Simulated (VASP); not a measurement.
OSZICAR of a VASP run on SnSe (space group Cmcm):

OSZICAR:
```
       N       E                     dE             d eps       ncg     rms          rms(c)
DAV:   1     0.285690323702E+03    0.28569E+03   -0.15007E+04  1312   0.155E+03
DAV:   2     0.136875685096E+02   -0.27200E+03   -0.26913E+03  1400   0.398E+02
DAV:   3    -0.173525762859E+02   -0.31040E+02   -0.30651E+02  1608   0.137E+02
DAV:   4    -0.181849344107E+02   -0.83236E+00   -0.83200E+00  1488   0.261E+01
DAV:   5    -0.182069423040E+02   -0.22008E-01   -0.22004E-01  1808   0.392E+00    0.481E+00
DAV:   6    -0.178912822507E+02    0.31566E+00   -0.88451E-01  1688   0.581E+00    0.303E+00
DAV:   7    -0.178754944773E+02    0.15788E-01   -0.23188E-01  1744   0.245E+00    0.115E+00
DAV:   8    -0.178730619164E+02    0.24326E-02   -0.27142E-02  1560   0.125E+00    0.209E-01
DAV:   9    -0.178728664645E+02    0.19545E-03   -0.33812E-03  1680   0.429E-01    0.707E-02
DAV:  10    -0.178728819912E+02   -0.15527E-04   -0.25921E-04  1560   0.105E-01    0.378E-02
DAV:  11    -0.178728855579E+02   -0.35667E-05   -0.75695E-05  1864   0.577E-02    0.799E-03
DAV:  12    -0.178728841634E+02    0.13945E-05   -0.70432E-06  1288   0.153E-02    0.288E-03
DAV:  13    -0.178728842070E+02   -0.43668E-07   -0.80520E-07   896   0.738E-03
   1 F= -.17872884E+02 E0= -.17872884E+02  d E =-.131756E-05
```

Question: Which electronic solver shows in the log?

Answer: It is blocked Davidson (ALGO = Normal, or the opening steps of other solvers). The INCAR had ALGO = Normal.

Question: Can the final energy be trusted as converged?

Answer: The calculation finished and met its thresholds. It stopped with EDIFF = 1E-6, NELM = 100 (PBEsol GGA, plane waves, VASP's PBE PAW potentials (set 64)).

The structure comes from a computed database's SnSe entry (Cmcm); how it stands against other phases isn't given here. The cell was not relaxed at this level.
